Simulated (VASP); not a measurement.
InBi: relaxation of cell and atoms with PBEsol

The system is InBi.

```xyz
2
Lattice="0.0000 3.3609 3.3609 3.3609 0.0000 3.3609 3.3609 3.3609 0.0000" Properties=species:S:1:pos:R:3 pbc="T T T"
In    0.0000    0.0000    0.0000
Bi    1.6805    1.6805    1.6805
```

The cell was built by a generator and needn't be a form met in nature.

* Program: VASP 6.6.1
* Task: relaxation of cell and atoms
* Functional: PBEsol
* Potentials or basis: VASP PAW PBE potentials, release 64 (In_d, Bi_d)
* Cutoff: 600 eV
* k mesh: 10 × 10 × 10
* Occupations: gaussian, width 0.03 eV
* Spin: no spin polarisation
* Further INCAR settings: ALGO = Normal; EDIFF = 1e-07; IBRION = 2; EDIFFG = -0.005; NSW = 90; ISIF = 3

* Pressure after relaxing: 0.0 GPa
* Band gap on the k mesh: none (metal or under the smearing width)

Final structure:
```
In Bi
1.0
     0.00000    3.36092    3.36092
     3.36092    0.00000    3.36092
     3.36092    3.36092    0.00000
In Bi
1 1
Cartesian
  0.0000 0.0000 0.0000
  1.6805 1.6805 1.6805
```

Levels at points of the mesh, in eV from the Fermi level:
| k point | band 10 | band 11 | band 12 | band 13 | band 14 | band 15 | band 16 | band 17 | band 18 |
| --- | --- | --- | --- | --- | --- | --- | --- | --- | --- |
| (0.00, 0.00, 0.00) | -14.42 | -11.55 | -1.76 | 0.13 | 0.13 | 0.13 | 2.96 | 2.96 | 2.96 |
| (0.50, 0.00, 0.00) | -14.42 | -10.62 | -5.45 | -0.83 | -0.83 | -0.08 | 3.82 | 3.82 | 5.74 |
| (0.50, 0.50, 0.00) | -14.42 | -10.27 | -5.68 | -2.02 | -2.02 | 1.16 | 1.32 | 7.69 | 7.69 |

It took 35 s on 1 thread of Intel(R) Xeon(R) 6975P-C (Granite Rapids) (shared host), peak memory 0.28 GiB.

Caveat: the relaxation stopped at its first step, so nothing moved; the PAW data sets were made with another functional, which shifts forces and pressure a little; spin-orbit coupling is left out, which moves the levels of the heavy elements.
